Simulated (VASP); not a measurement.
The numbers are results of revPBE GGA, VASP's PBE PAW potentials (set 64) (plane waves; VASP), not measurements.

The input files of a VASP run:

INCAR:
```
! general
SYSTEM   =  ZrS2
PREC     =  Accurate
ENCUT    =  520
LREAL    =  .False.
LASPH    =  .True.
ICHARG   =  11

! electronic loop
EDIFF    =  1E-7
NELM     =  100
ALGO     =  Normal
LMAXMIX  =  4

! smearing
ISMEAR   =  0
SIGMA    =  0.05

! functional
GGA      =  RE

! output
LWAVE    =  .False.
LCHARG   =  .False.
LORBIT   =  11
```

**POSCAR**
```
ZrS2
1
    1.8553919578    -3.2136331619     0.0000000000
    1.8553919578     3.2136331619     0.0000000000
    0.0000000000     0.0000000000     7.7497000505
Zr S
1 2
Direct
  0.0000000000   0.0000000000   0.0000000000
  0.3333330000   0.6666670000   0.1870523942
  0.6666670000   0.3333330000   0.8129476058
```

**KPOINTS**
```
k-points along high-symmetry lines
10
Line-mode
Reciprocal
  0.000000   0.000000   0.000000 ! GAMMA
  0.500000  -0.000000   0.000000 ! M

  0.500000  -0.000000   0.000000 ! M
  0.333333   0.333333   0.000000 ! K

  0.333333   0.333333   0.000000 ! K
  0.000000   0.000000   0.000000 ! GAMMA

  0.000000   0.000000   0.000000 ! GAMMA
  0.000000   0.000000   0.500000 ! A

  0.000000   0.000000   0.500000 ! A
  0.500000  -0.000000   0.500000 ! L

  0.500000  -0.000000   0.500000 ! L
  0.333333   0.333333   0.500000 ! H

  0.333333   0.333333   0.500000 ! H
  0.000000   0.000000   0.500000 ! A

  0.500000  -0.000000   0.500000 ! L
  0.500000  -0.000000   0.000000 ! M

  0.333333   0.333333   0.500000 ! H
  0.333333   0.333333   0.000000 ! K
```

POTCAR, in this order: Zr_sv S (PBE.64 set). Program: vasp_std. Read from the step before: CHGCAR.

Output of the run:

**OSZICAR**
```
       N       E                     dE             d eps       ncg     rms          rms(c)
DAV:   1     0.185198603362E+03    0.18520E+03   -0.11750E+04  2896   0.133E+03
DAV:   2    -0.787405505127E+01   -0.19307E+03   -0.19101E+03  3904   0.308E+02
DAV:   3    -0.198450127319E+02   -0.11971E+02   -0.11867E+02  5232   0.703E+01
DAV:   4    -0.201286433801E+02   -0.28363E+00   -0.28353E+00  3904   0.104E+01
DAV:   5    -0.201420877850E+02   -0.13444E-01   -0.13444E-01  4680   0.156E+00
DAV:   6    -0.201422558962E+02   -0.16811E-03   -0.16811E-03  3992   0.233E-01
DAV:   7    -0.201422617850E+02   -0.58888E-05   -0.58888E-05  4608   0.310E-02
DAV:   8    -0.201422618812E+02   -0.96206E-07   -0.96190E-07  4024   0.523E-03
   1 F= -.20142262E+02 E0= -.20142262E+02  d E =-.111756E-18
```

**OUTCAR**
```
 val. band max:        1.6677202923   @ k =   0.0000   0.0000   0.0000

 cond. band min:       2.9197795454   @ k =   0.5000   0.0000   0.5000



 k-point     1 :       0.0000    0.0000    0.0000
  band No.  band energies     occupation
      1     -47.2927      2.00000
      2     -25.3314      2.00000
      3     -25.1874      2.00000
      4     -25.1874      2.00000
      5     -10.5796      2.00000
      6      -9.4669      2.00000
      7      -1.9260      2.00000
      8      -0.8831      2.00000
      9      -0.8831      2.00000
     10       1.0782      2.00000
     11       1.6677      2.00000
     12       1.6677      2.00000
     13       3.3968      0.00000
     14       3.3968      0.00000
     15       4.2741      0.00000
     16       6.8494      0.00000

 k-point     2 :       0.0556    0.0000    0.0000
  band No.  band energies     occupation
      1     -47.2922      2.00000
      2     -25.3299      2.00000
      3     -25.1943      2.00000
      4     -25.1889      2.00000
      5     -10.5499      2.00000
      6      -9.4718      2.00000
      7      -1.8884      2.00000
      8      -0.9420      2.00000
      9      -0.8643      2.00000
     10       1.1429      2.00000
     11       1.4574      2.00000
     12       1.5769      2.00000
     13       3.4414      0.00000
     14       3.5072      0.00000
     15       4.3126      0.00000
     16       6.6875      0.00000

 k-point     3 :       0.1111    0.0000    0.0000
  band No.  band energies     occupation
      1     -47.2909      2.00000
      2     -25.3257      2.00000
      3     -25.2144      2.00000
      4     -25.1932      2.00000
      5     -10.4635      2.00000
      6      -9.4858      2.00000
      7      -1.7796      2.00000
      8      -1.0796      2.00000
      9      -0.8121      2.00000
     10       0.9540      2.00000
     11       1.2899      2.00000
     12       1.3668      2.00000
     13       3.4763      0.00000
     14       3.7722      0.00000
...
```

The density is held fixed in this step, so its total energy and stress have no physical meaning. Without a dispersion term in the relaxation, distances and binding between the weakly bound layers, chains or molecules are unreliable, and so is what depends on them.

The compound is ZrS2 in the 1T layered structure. It was relaxed first, which changed the volume by +37 %.
